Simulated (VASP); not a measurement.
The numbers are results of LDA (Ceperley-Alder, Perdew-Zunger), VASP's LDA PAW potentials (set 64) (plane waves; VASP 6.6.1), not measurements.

VASP input:

### POSCAR
```
ZrS2
1
    1.8010818375    -3.1195652722     0.0000000000
    1.8010818375     3.1195652722    -0.0000000000
   -0.0000000000     0.0000000000     5.6275918144
Zr S
1 2
Direct
  0.0000000000   0.0000000000   0.0000000000
  0.3333330000   0.6666670000   0.2573722021
  0.6666670000   0.3333330000   0.7426277979
```

File KPOINTS:
```
Automatic mesh
0
Gamma
 13 13 7
```

### INCAR
```
PREC = Accurate
LEPSILON = .TRUE.
ISMEAR = 0   # Gaussian
SYSTEM = ZrS2
LWAVE = .FALSE.
NELM = 100
LCHARG = .FALSE.
LMAXMIX = 4
EDIFF = 1E-8
LREAL = .FALSE.   # projection in real space or not
LASPH = .TRUE.   # aspherical one-centre terms
NSW = 1   # most ionic steps
SIGMA = 0.01
ALGO = Normal   # blocked Davidson
ENCUT = 400
IBRION = 8   # DFPT with symmetry
```

POTCAR, in this order: Zr_sv S (LDA.64 set). Program: vasp_std.

What VASP printed:

OSZICAR:
```
...
RMM:   3    -0.655381943103E+00   -0.25305E-02   -0.41096E-02 19410   0.950E-01    0.940E-02
RMM:   4    -0.657832816183E+00   -0.24509E-02   -0.92852E-03 24598   0.345E-01    0.543E-02
RMM:   5    -0.658130571065E+00   -0.29775E-03   -0.45090E-04 25186   0.104E-01    0.228E-02
RMM:   6    -0.658105385290E+00    0.25186E-04   -0.12347E-04 26038   0.536E-02    0.305E-03
RMM:   7    -0.658074825729E+00    0.30560E-04   -0.39752E-05 26235   0.274E-02    0.239E-03
RMM:   8    -0.658080042990E+00   -0.52173E-05   -0.20675E-05 26705   0.157E-02    0.118E-03
RMM:   9    -0.658091177193E+00   -0.11134E-04   -0.12617E-05 26495   0.106E-02    0.286E-04
RMM:  10    -0.658090934097E+00    0.24310E-06   -0.98071E-06 27452   0.742E-03    0.178E-04
RMM:  11    -0.658090837126E+00    0.96970E-07   -0.75365E-06 28267   0.570E-03    0.283E-04
RMM:  12    -0.658091330841E+00   -0.49371E-06   -0.71824E-06 27892   0.455E-03    0.294E-04
RMM:  13    -0.658092512801E+00   -0.11820E-05   -0.50281E-06 27759   0.379E-03    0.346E-04
RMM:  14    -0.658093678799E+00   -0.11660E-05   -0.45262E-06 27266   0.322E-03    0.347E-04
RMM:  15    -0.658092888024E+00    0.79077E-06   -0.35276E-06 26596   0.278E-03    0.418E-04
RMM:  16    -0.658094633790E+00   -0.17458E-05   -0.30637E-06 24882   0.244E-03    0.406E-04
 Linear response progress:
  Degree of freedom:   2/  4
       N       E                     dE             d eps       ncg     rms          rms(c)
RMM:   1    -0.789138868659E+00   -0.78914E+00    0.31025E+00  4585   0.167E+01
RMM:   2    -0.737179306918E+00    0.51960E-01   -0.19451E-01  6462   0.298E+00    0.241E-01
RMM:   3    -0.740179385810E+00   -0.30001E-02   -0.51515E-02  7826   0.971E-01    0.113E-01
RMM:   4    -0.743504449605E+00   -0.33251E-02   -0.12692E-02  9120   0.352E-01    0.886E-02
RMM:   5    -0.743847643524E+00   -0.34319E-03   -0.27945E-04  9434   0.813E-02    0.540E-02
RMM:   6    -0.743960801526E+00   -0.11316E-03   -0.67195E-05  9118   0.450E-02    0.622E-03
RMM:   7    -0.743913807429E+00    0.46994E-04   -0.20425E-05  9653   0.194E-02    0.178E-03
RMM:   8    -0.743887918527E+00    0.25889E-04   -0.11988E-05 10463   0.106E-02    0.134E-03
RMM:   9    -0.743893489024E+00   -0.55705E-05   -0.57256E-06 10008   0.566E-03    0.510E-04
RMM:  10    -0.743890861061E+00    0.26280E-05   -0.14224E-06 10836   0.342E-03    0.238E-04
RMM:  11    -0.743890834380E+00    0.26681E-07   -0.48186E-06 10734   0.228E-03    0.905E-05
RMM:  12    -0.743888847929E+00    0.19865E-05    0.32110E-07 10387   0.170E-03    0.608E-05
RMM:  13    -0.743888375852E+00    0.47208E-06   -0.47888E-06 10843   0.129E-03    0.610E-05
RMM:  14    -0.743889803030E+00   -0.14272E-05   -0.10503E-06 10165   0.105E-03    0.197E-04
RMM:  15    -0.743888280317E+00    0.15227E-05   -0.29207E-06  9746   0.893E-04    0.969E-05
RMM:  16    -0.743887303432E+00    0.97688E-06   -0.82013E-07 10165   0.746E-04    0.479E-05
RMM:  17    -0.743886850048E+00    0.45338E-06   -0.17677E-06 10339   0.619E-04    0.424E-05
RMM:  18    -0.743886300334E+00    0.54971E-06   -0.14490E-06  9896   0.540E-04    0.257E-05
RMM:  19    -0.743885990343E+00    0.30999E-06   -0.16714E-06  9989   0.468E-04    0.150E-05
RMM:  20    -0.743885218144E+00    0.77220E-06   -0.12421E-06  9286   0.434E-04    0.288E-05
RMM:  21    -0.743885676884E+00   -0.45874E-06   -0.14005E-06  8904   0.374E-04    0.193E-05
RMM:  22    -0.743885455121E+00    0.22176E-06   -0.13521E-06  9504   0.321E-04    0.162E-05
RMM:  23    -0.743885432557E+00    0.22563E-07   -0.94021E-07 10292   0.281E-04    0.235E-05
RMM:  24    -0.743885434785E+00   -0.22283E-08   -0.98282E-07 10177   0.251E-04    0.323E-05
RMM:  25    -0.743885463349E+00   -0.28564E-07   -0.74864E-07  9644   0.227E-04    0.432E-05
RMM:  26    -0.743885456190E+00    0.71594E-08   -0.71986E-07  8085   0.205E-04    0.499E-05
RMM:  27    -0.743885450015E+00    0.61751E-08   -0.59901E-07  8263   0.186E-04    0.558E-05
RMM:  28    -0.743885434242E+00    0.15773E-07   -0.53794E-07  8632   0.171E-04    0.605E-05
RMM:  29    -0.743885432854E+00    0.13887E-08   -0.47527E-07  7292   0.157E-04    0.653E-05
RMM:  30    -0.743885423359E+00    0.94941E-08   -0.42096E-07  8107   0.145E-04    0.691E-05
RMM:  31    -0.743885422783E+00    0.57671E-09   -0.36460E-07  6832   0.134E-04    0.730E-05
RMM:  32    -0.743885414961E+00    0.78214E-08   -0.33976E-07  7443   0.125E-04    0.759E-05
 Linear response progress:
  Degree of freedom:   3/  4
       N       E                     dE             d eps       ncg     rms          rms(c)
RMM:   1    -0.115600236360E+00   -0.11560E+00   -0.12831E-01 48258   0.199E+00
RMM:   2    -0.102383330800E+00    0.13217E-01   -0.13697E-02 37961   0.603E-01    0.143E-01
RMM:   3    -0.102927250486E+00   -0.54392E-03   -0.14390E-03 40006   0.200E-01    0.741E-02
RMM:   4    -0.103498772484E+00   -0.57152E-03   -0.38912E-04 40217   0.112E-01    0.179E-02
RMM:   5    -0.103478539342E+00    0.20233E-04   -0.19467E-05 46640   0.463E-02    0.125E-02
RMM:   6    -0.103486960363E+00   -0.84210E-05   -0.15026E-04 48213   0.192E-02    0.454E-03
RMM:   7    -0.103504268348E+00   -0.17308E-04   -0.25019E-05 47558   0.862E-03    0.295E-03
RMM:   8    -0.103515225971E+00   -0.10958E-04   -0.14653E-05 47369   0.452E-03    0.579E-04
RMM:   9    -0.103511069439E+00    0.41565E-05    0.36584E-06 49128   0.216E-03    0.529E-04
RMM:  10    -0.103512767948E+00   -0.16985E-05   -0.10182E-05 49392   0.113E-03    0.148E-04
RMM:  11    -0.103513289086E+00   -0.52114E-06    0.10597E-06 51561   0.584E-04    0.630E-05
RMM:  12    -0.103513338426E+00   -0.49339E-07   -0.15859E-06 51612   0.294E-04    0.341E-05
RMM:  13    -0.103513428327E+00   -0.89902E-07   -0.10417E-07 53003   0.175E-04    0.193E-05
RMM:  14    -0.103513461844E+00   -0.33516E-07   -0.47383E-07 52084   0.119E-04    0.964E-06
RMM:  15    -0.103513489195E+00   -0.27352E-07   -0.54348E-08 52694   0.932E-05    0.570E-06
RMM:  16    -0.103513490241E+00   -0.10456E-08   -0.19383E-07 51602   0.805E-05    0.207E-06
RMM:  17    -0.103513494015E+00   -0.37745E-08   -0.58214E-08 50392   0.742E-05    0.407E-07
 Linear response progress:
  Degree of freedom:   4/  4
       N       E                     dE             d eps       ncg     rms          rms(c)
RMM:   1    -0.136188055122E+00   -0.13619E+00   -0.12236E-01 10037   0.198E+00
RMM:   2    -0.121658239503E+00    0.14530E-01   -0.12259E-02  7810   0.590E-01    0.248E-01
RMM:   3    -0.122011866603E+00   -0.35363E-03   -0.13664E-03  8164   0.194E-01    0.143E-01
RMM:   4    -0.122334039692E+00   -0.32217E-03   -0.34446E-04  8687   0.801E-02    0.525E-02
RMM:   5    -0.122434874757E+00   -0.10084E-03   -0.85354E-05  9427   0.378E-02    0.130E-02
RMM:   6    -0.122413355903E+00    0.21519E-04   -0.13068E-05  9571   0.156E-02    0.541E-03
RMM:   7    -0.122408622393E+00    0.47335E-05   -0.19072E-05  9721   0.769E-03    0.190E-03
RMM:   8    -0.122410211616E+00   -0.15892E-05   -0.20912E-05 10056   0.349E-03    0.649E-04
RMM:   9    -0.122412078047E+00   -0.18664E-05   -0.10617E-05 10175   0.173E-03    0.303E-04
RMM:  10    -0.122412281318E+00   -0.20327E-06    0.50434E-06 10461   0.846E-04    0.136E-04
RMM:  11    -0.122412290434E+00   -0.91164E-08   -0.21466E-06 10449   0.402E-04    0.504E-05
RMM:  12    -0.122412293939E+00   -0.35051E-08   -0.62777E-07 10456   0.221E-04    0.277E-05
RMM:  13    -0.122412286381E+00    0.75581E-08   -0.58607E-07 10395   0.128E-04    0.854E-06
RMM:  14    -0.122412317023E+00   -0.30642E-07   -0.35697E-07 10491   0.846E-05    0.372E-06
RMM:  15    -0.122412332193E+00   -0.15169E-07   -0.12062E-07 10493   0.614E-05    0.505E-06
RMM:  16    -0.122412326176E+00    0.60164E-08   -0.14887E-07 10216   0.503E-05    0.388E-06
RMM:  17    -0.122412329035E+00   -0.28585E-08   -0.91647E-08  9521   0.445E-05    0.370E-06
 Linear response finished
```

### OUTCAR
```
------------------------ aborting loop because EDIFF is reached ----------------------------------------

 HEAD OF MICROSCOPIC STATIC DIELECTRIC TENSOR (INDEPENDENT PARTICLE, excluding Hartree and local field effects)
 ------------------------------------------------------
          14.168625     0.000000     0.000000
          -0.000000    14.168626     0.000000
           0.000000     0.000000    10.650154
 ------------------------------------------------------

 MACROSCOPIC STATIC DIELECTRIC TENSOR (including local field effects in DFT)
 ------------------------------------------------------
          13.265432    -0.000000     0.000000
           0.000000    13.265432    -0.000000
           0.000000     0.000000     7.541099
 ------------------------------------------------------

 PIEZOELECTRIC TENSOR (including local field effects)  for field in x, y, z        (e  Angst)
          XX          YY          ZZ          XY          YZ          ZX
  --------------------------------------------------------------------------------
  x     0.00000     0.00000     0.00000     0.00000     0.00000     0.00000
  y     0.00000     0.00000     0.00000     0.00000     0.00000     0.00000
  z     0.00000     0.00000     0.00000     0.00000     0.00000     0.00000

 PIEZOELECTRIC TENSOR (including local field effects)  for field in x, y, z        (C/m^2)
          XX          YY          ZZ          XY          YZ          ZX
  --------------------------------------------------------------------------------
  x     0.00000     0.00000     0.00000     0.00000     0.00000     0.00000
  y     0.00000     0.00000     0.00000     0.00000     0.00000     0.00000
  z     0.00000     0.00000     0.00000     0.00000     0.00000     0.00000

 BORN EFFECTIVE CHARGES (including local field effects) (in |e|, cummulative output)
 ---------------------------------------------------------------------------------
 ion    1
    1     7.07306     0.00000     0.00000
    2     0.00000     7.07306     0.00000
    3     0.00000    -0.00000     2.24054
 ion    2
    1    -3.53653     0.00000     0.00000
    2     0.00000    -3.53653     0.00000
    3    -0.00000     0.00000    -1.12027
 ion    3
    1    -3.53653     0.00000     0.00000
    2     0.00000    -3.53653     0.00000
    3    -0.00000     0.00000    -1.12027

   1 f  =    9.753997 THz    61.286169 2PiTHz  325.358311 cm-1    40.339271 meV
             X         Y         Z           dx          dy          dz
      0.000000  0.000000  0.000000     0.000000   -0.000000   -0.642621
      1.801082  1.039857  1.448386     0.000000    0.000000    0.541774
      1.801082 -1.039857  4.179206    -0.000000    0.000000    0.541774

   2 f  =    9.621113 THz    60.451233 2PiTHz  320.925771 cm-1    39.789707 meV
             X         Y         Z           dx          dy          dz
      0.000000  0.000000  0.000000     0.000000   -0.000000   -0.000000
      1.801082  1.039857  1.448386     0.000000   -0.000000    0.707107
      1.801082 -1.039857  4.179206    -0.000000    0.000000   -0.707107

   3 f  =    7.673561 THz    48.214405 2PiTHz  255.962437 cm-1    31.735283 meV
             X         Y         Z           dx          dy          dz
      0.000000  0.000000  0.000000     0.000000   -0.000000    0.000000
      1.801082  1.039857  1.448386    -0.000000   -0.707107   -0.000000
      1.801082 -1.039857  4.179206     0.000000    0.707107    0.000000

   4 f  =    7.673561 THz    48.214404 2PiTHz  255.962435 cm-1    31.735283 meV
             X         Y         Z           dx          dy          dz
      0.000000  0.000000  0.000000     0.000000   -0.000000    0.000000
      1.801082  1.039857  1.448386     0.707107   -0.000000   -0.000000
      1.801082 -1.039857  4.179206    -0.707107    0.000000    0.000000

   5 f  =    5.018845 THz    31.534330 2PiTHz  167.410633 cm-1    20.756264 meV
             X         Y         Z           dx          dy          dz
      0.000000  0.000000  0.000000     0.000000   -0.647798    0.000000
      1.801082  1.039857  1.448386    -0.000000    0.538683   -0.000000
      1.801082 -1.039857  4.179206    -0.000000    0.538683    0.000000

   6 f  =    5.018844 THz    31.534330 2PiTHz  167.410632 cm-1    20.756264 meV
             X         Y         Z           dx          dy          dz
      0.000000  0.000000  0.000000     0.647798    0.000000    0.000000
      1.801082  1.039857  1.448386    -0.538683   -0.000000   -0.000000
      1.801082 -1.039857  4.179206    -0.538683   -0.000000    0.000000

   7 f/i=    0.001534 THz     0.009638 2PiTHz    0.051166 cm-1     0.006344 meV
             X         Y         Z           dx          dy          dz
      0.000000  0.000000  0.000000     0.000000   -0.000000   -0.766184
      1.801082  1.039857  1.448386     0.000000   -0.000000   -0.454402
      1.801082 -1.039857  4.179206     0.000000   -0.000000   -0.454402

   8 f/i=    0.034798 THz     0.218639 2PiTHz    1.160720 cm-1     0.143911 meV
             X         Y         Z           dx          dy          dz
      0.000000  0.000000  0.000000    -0.761812    0.000041   -0.000000
      1.801082  1.039857  1.448386    -0.458062    0.000025   -0.000000
      1.801082 -1.039857  4.179206    -0.458062    0.000025   -0.000000

   9 f/i=    0.034798 THz     0.218639 2PiTHz    1.160720 cm-1     0.143911 meV
             X         Y         Z           dx          dy          dz
      0.000000  0.000000  0.000000    -0.000041   -0.761812    0.000000
      1.801082  1.039857  1.448386    -0.000025   -0.458062    0.000000
      1.801082 -1.039857  4.179206    -0.000025   -0.458062    0.000000

 MACROSCOPIC STATIC DIELECTRIC TENSOR IONIC CONTRIBUTION
 ------------------------------------------------------
          36.620797     0.000000     0.000000
           0.000000    36.620797     0.000000
           0.000000     0.000000     0.979716
 ------------------------------------------------------

 ELASTIC MODULI CONTR FROM IONIC RELAXATION (kBar)
 Direction    XX          YY          ZZ          XY          YZ          ZX
 --------------------------------------------------------------------------------
 XX        -548.4347   -336.5360   -657.0385     -0.0000   -293.1781     -0.0000
...
```
(Selected blocks of OUTCAR.)

**OUTCAR**
```
 val. band max:        5.5638025323   @ k =   0.0000   0.0000   0.0000

 cond. band min:       6.0355215772   @ k =   0.0000   0.4615   0.4286


 Fermi energy:         5.6611157395

 k-point     1 :       0.0000    0.0000    0.0000
  band No.  band energies     occupation
      1     -43.2254      2.00000
      2     -21.4880      2.00000
      3     -21.3077      2.00000
      4     -21.3077      2.00000
      5      -7.6293      2.00000
      6      -5.8294      2.00000
      7       0.4446      2.00000
      8       2.4279      2.00000
      9       2.4279      2.00000
     10       5.2903      2.00000
     11       5.2903      2.00000
     12       5.5638      2.00000
     13       6.8252      0.00000
     14       6.8252      0.00000
     15       7.5358      0.00000
     16      10.1760      0.00000

 k-point     2 :       0.0769    0.0000    0.0000
  band No.  band energies     occupation
      1     -43.2240      2.00000
      2     -21.4839      2.00000
      3     -21.3274      2.00000
      4     -21.3119      2.00000
      5      -7.5604      2.00000
      6      -5.8510      2.00000
      7       0.5366      2.00000
      8       2.3677      2.00000
      9       2.4694      2.00000
     10       4.8207      2.00000
     11       5.0760      2.00000
     12       5.5403      2.00000
     13       6.9029      0.00000
     14       7.0605      0.00000
     15       7.6022      0.00000
     16       9.9532      0.00000

 k-point     3 :       0.1538    0.0000    0.0000
  band No.  band energies     occupation
      1     -43.2199      2.00000
      2     -21.4721      2.00000
      3     -21.3812      2.00000
      4     -21.3234      2.00000
      5      -7.3649      2.00000
      6      -5.9097      2.00000
      7       0.8001      2.00000
      8       2.2435      2.00000
      9       2.5779      2.00000
     10       3.8736      2.00000
     11       4.6760      2.00000
     12       5.3666      2.00000
     13       6.8483      0.00000
...
```

The dielectric response may not be converged in the k-mesh; for small gaps it tends to come out too large. Tensors are in the Cartesian frame of the cell as typed.

The compound is ZrS2 in the 1T layered structure. It was relaxed first, which changed the volume by -6 %.
